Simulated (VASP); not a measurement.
A convergence study with VASP on ZnS (zinc blende): a few settings are varied, all else stays as given below, so the limit is that of these other settings.

```xyz
2
Lattice="0.0000 2.7050 2.7050 2.7050 0.0000 2.7050 2.7050 2.7050 0.0000" Properties=species:S:1:pos:R:3 pbc="T T T"
Zn     0.0000     0.0000     0.0000
S      1.3525     1.3525     1.3525
```

All values below come from PBEsol GGA, VASP's PBE PAW potentials (set 64) (plane waves; VASP). The last row used: 550 eV cut-off, 15×15×15 Γ-centred mesh, second-order Methfessel-Paxton smearing of 0.40 eV, potentials Zn S.

Gaps are read on the run's mesh, which can miss a band edge.

```csv
setting,E (eV/atom),pressure (GPa),gap on the mesh (eV),irreducible k-points
"ISMEAR = -1, SIGMA = 0.01, 4×4×4 mesh",-3.7659,-1.69,1.952,8
"ISMEAR = -1, SIGMA = 0.1, 4×4×4 mesh",-3.7659,-1.69,1.952,8
"ISMEAR = 0, SIGMA = 0.01, 4×4×4 mesh",-3.7659,-1.69,1.952,8
"ISMEAR = 0, SIGMA = 0.2, 4×4×4 mesh",-3.7659,-1.69,1.952,8
"ISMEAR = 1, SIGMA = 0.05, 4×4×4 mesh",-3.7659,-1.69,1.952,8
"ISMEAR = 1, SIGMA = 0.2, 4×4×4 mesh",-3.7657,-1.69,1.952,8
"ISMEAR = 2, SIGMA = 0.05, 4×4×4 mesh",-3.7659,-1.69,1.952,8
"ISMEAR = 2, SIGMA = 0.2, 4×4×4 mesh",-3.7657,-1.69,1.952,8
"ISMEAR = -1, SIGMA = 0.01, 9×9×9 mesh",-3.7912,-2.02,1.964,35
"ISMEAR = -1, SIGMA = 0.2, 9×9×9 mesh",-3.7911,-2.02,1.964,35
"ISMEAR = 0, SIGMA = 0.01, 9×9×9 mesh",-3.7912,-2.02,1.964,35
"ISMEAR = 0, SIGMA = 0.4, 9×9×9 mesh",-3.7912,-2.02,1.964,35
"ISMEAR = 1, SIGMA = 0.05, 9×9×9 mesh",-3.7912,-2.02,1.964,35
"ISMEAR = 1, SIGMA = 0.4, 9×9×9 mesh",-3.7911,-2.04,1.964,35
"ISMEAR = 2, SIGMA = 0.05, 9×9×9 mesh",-3.7912,-2.02,1.964,35
"ISMEAR = 2, SIGMA = 0.4, 9×9×9 mesh",-3.7910,-2.02,1.964,35
"ISMEAR = -1, SIGMA = 0.05, 15×15×15 mesh",-3.7912,-2.02,1.964,120
"ISMEAR = -1, SIGMA = 0.2, 15×15×15 mesh",-3.7912,-2.02,1.964,120
"ISMEAR = 0, SIGMA = 0.1, 15×15×15 mesh",-3.7912,-2.02,1.964,120
"ISMEAR = 0, SIGMA = 0.4, 15×15×15 mesh",-3.7912,-2.02,1.964,120
"ISMEAR = 1, SIGMA = 0.1, 15×15×15 mesh",-3.7912,-2.02,1.964,120
"ISMEAR = 1, SIGMA = 0.4, 15×15×15 mesh",-3.7912,-2.05,1.964,120
"ISMEAR = 2, SIGMA = 0.1, 15×15×15 mesh",-3.7912,-2.02,1.964,120
"ISMEAR = 2, SIGMA = 0.4, 15×15×15 mesh",-3.7911,…,1.964,120
```

Q: Some entries are withheld; supply them.

A: 
- ISMEAR = 2, SIGMA = 0.4, 15×15×15 mesh, pressure (GPa): -2.03

Left out are rungs that failed or repeat a setting and relaxations that didn't move; long series are thinned to 24 rows.

The compound is ZnS in the zinc blende structure. The cell was not relaxed at this level.
